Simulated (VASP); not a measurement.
Method: PBEsol GGA, VASP's PBE PAW potentials (set 64) (plane waves; VASP).

A VASP calculation is set up with these files.

INCAR:
```
ALGO=Normal
EDIFF=1E-7
ENCUT=520
GGA=PS
ICHARG=11
ISMEAR=0
LASPH=T
LCHARG=F
LMAXMIX=4
LORBIT=11
LREAL=F
LWAVE=F
NELM=100
PREC=Accurate
SIGMA=0.05
SYSTEM=Bi
```

### KPOINTS
```
k-points along high-symmetry lines
12
Line-mode
Reciprocal
  0.000000   0.000000   0.000000 ! GAMMA
 -0.500000  -0.500000  -0.500000 ! T

 -0.500000  -0.500000  -0.500000 ! T
 -0.240257  -0.759743  -0.500000 ! H_2

  0.240257  -0.500000  -0.240257 ! H_0
 -0.000000  -0.500000   0.000000 ! L

 -0.000000  -0.500000   0.000000 ! L
  0.000000   0.000000   0.000000 ! GAMMA

  0.000000   0.000000   0.000000 ! GAMMA
  0.370129  -0.370129   0.000000 ! S_0

 -0.000000  -0.629871  -0.370129 ! S_2
  0.000000  -0.500000  -0.500000 ! F

  0.000000  -0.500000  -0.500000 ! F
  0.000000   0.000000   0.000000 ! GAMMA
```

**POSCAR**
```
Bi
8.1847620
  0.4999999868  -0.2763371373  -0.0019965027
  0.4999999868   0.2763371373  -0.0019965027
  0.3490891794   0.0000000000   0.4522200032
Bi
2
Cartesian
  0.3191856675   0.0000000000   0.1060475752
  1.0299034856   0.0000000000   0.3421794226
```

POTCAR, in this order: Bi_d (PBE.64 set). Program: vasp_std. Read from the step before: CHGCAR.

Output

File OSZICAR:
```
       N       E                     dE             d eps       ncg     rms          rms(c)
DAV:   1     0.299617989758E+03    0.29962E+03   -0.16801E+04  3192   0.192E+03
DAV:   2     0.185677887969E+02   -0.28105E+03   -0.27609E+03  3198   0.461E+02
DAV:   3    -0.586362454023E+01   -0.24431E+02   -0.23647E+02  3747   0.156E+02
DAV:   4    -0.674513191944E+01   -0.88151E+00   -0.87702E+00  3648   0.316E+01
DAV:   5    -0.678769535461E+01   -0.42563E-01   -0.42557E-01  4417   0.640E+00
DAV:   6    -0.678861128449E+01   -0.91593E-03   -0.91593E-03  4296   0.843E-01
DAV:   7    -0.678863184234E+01   -0.20558E-04   -0.20558E-04  4445   0.111E-01
DAV:   8    -0.678863215892E+01   -0.31659E-06   -0.31634E-06  4327   0.156E-02
DAV:   9    -0.678863216289E+01   -0.39699E-08   -0.47570E-08  2351   0.224E-03
   1 F= -.67886322E+01 E0= -.67874553E+01  d E =-.235367E-02
```

### OUTCAR
```
 val. band max:        6.3625617310   @ k =  -0.3583  -0.6417  -0.5000

 cond. band min:       6.3994007537   @ k =  -0.4528  -0.5472  -0.5000



 k-point     1 :       0.0000    0.0000    0.0000
  band No.  band energies     occupation
      1     -16.4499      2.00000
      2     -16.4499      2.00000
      3     -16.2913      2.00000
      4     -16.2913      2.00000
      5     -16.2803      2.00000
      6     -16.0978      2.00000
      7     -16.0886      2.00000
      8     -16.0886      2.00000
      9     -15.9588      2.00000
     10     -15.9588      2.00000
     11      -6.7854      2.00000
     12      -0.9710      2.00000
     13       4.9258      2.00000
     14       5.1810      2.00000
     15       5.1810      2.00000
     16       9.1506      0.00000
     17       9.4809      0.00000
     18       9.4809      0.00000
     19      11.9474      0.00000

 k-point     2 :      -0.0455   -0.0455   -0.0455
  band No.  band energies     occupation
      1     -16.4481      2.00000
      2     -16.4481      2.00000
      3     -16.2905      2.00000
      4     -16.2905      2.00000
      5     -16.2796      2.00000
      6     -16.0985      2.00000
      7     -16.0893      2.00000
      8     -16.0893      2.00000
      9     -15.9608      2.00000
     10     -15.9608      2.00000
     11      -6.7684      2.00000
     12      -1.0221      2.00000
     13       4.9468      2.00000
     14       5.1878      2.00000
     15       5.1878      2.00000
     16       9.0831      0.00000
     17       9.4176      0.00000
     18       9.4176      0.00000
     19      11.7637      0.00000

 k-point     3 :      -0.0909   -0.0909   -0.0909
  band No.  band energies     occupation
      1     -16.4430      2.00000
      2     -16.4430      2.00000
      3     -16.2882      2.00000
      4     -16.2882      2.00000
      5     -16.2773      2.00000
      6     -16.1005      2.00000
      7     -16.0912      2.00000
      8     -16.0912      2.00000
...
```

The density is held fixed in this step, so its total energy and stress have no physical meaning. Unless said otherwise, spin-orbit coupling is left out, though it shifts the bands of the heavy elements here.

The compound is Bi in the a7 structure. It was relaxed first. It comes out as a metal here, so the distance between the printed "val. band max" and "cond. band min" is not a band gap.
